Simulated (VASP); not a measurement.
A convergence study with VASP on KMgF₃ (cubic perovskite): one setting is varied, all else stays as given below, so the limit is that of these other settings. The cell's lengths are 1 % over those of the tabulated start and one atom is moved, so it is off equilibrium.

```
KMgF3
1.0
    4.02990     0.00000     0.00000
    0.00000     4.02990     0.00000
    0.00000     0.00000     4.02990
K Mg F
1 1 3
Direct
  0.00000   0.00000   0.00000
  0.50000   0.50000   0.50000
  0.50000   0.00000   0.50000
  0.00000   0.50000   0.50000
  0.51504   0.50000   0.00000
```

Level of theory: PBE GGA, VASP's PBE PAW potentials (set 64) (plane waves; VASP 6.6.1). The tightest run used: 1000 eV cut-off, 6×6×6 Γ-centred mesh, Gaussian smearing of 0.050 eV, potentials K_sv Mg F.

The reference is ENCUT = 1000, which took about 2 core-minutes. Costs are core time on shared hosts, one run each; read them as rough ratios.

**Question.** Of the settings ENCUT = 250; ENCUT = 300; ENCUT = 350; ENCUT = 400; ENCUT = 450; ENCUT = 500; ENCUT = 550; ENCUT = 600; ENCUT = 650; ENCUT = 700; ENCUT = 750; ENCUT = 800; ENCUT = 850; ENCUT = 1000, which is the lowest that keeps the difference from the reference in the stress, largest component (GPa) within 0.5 from there on, and what does it cost?

**Answer.** ENCUT = 500; its cost over the reference is about 1/3.
```csv
setting,"difference in the stress, largest component (GPa)",cost over the reference
ENCUT = 250,128.07,about 1/6
ENCUT = 300,58.85,about 1/6
ENCUT = 350,24.05,about 1/4
ENCUT = 400,8.18,about 1/4
ENCUT = 450,2.19,about 1/3
ENCUT = 500,0.40,about 1/3
ENCUT = 550,0.18,about 1/3
ENCUT = 600,0.33,about 1/3
ENCUT = 650,0.42,within a factor of 2
ENCUT = 700,0.39,within a factor of 2
ENCUT = 750,0.27,within a factor of 2
ENCUT = 800,0.15,within a factor of 2
ENCUT = 850,0.06,within a factor of 2
ENCUT = 1000,0.00,reference
```

Left out are rungs that failed or repeat a setting and relaxations that didn't move; long series are thinned to 24 rows.

The compound is KMgF3 in the cubic perovskite structure. The cell was not relaxed at this level, it is distorted from the ideal structure.
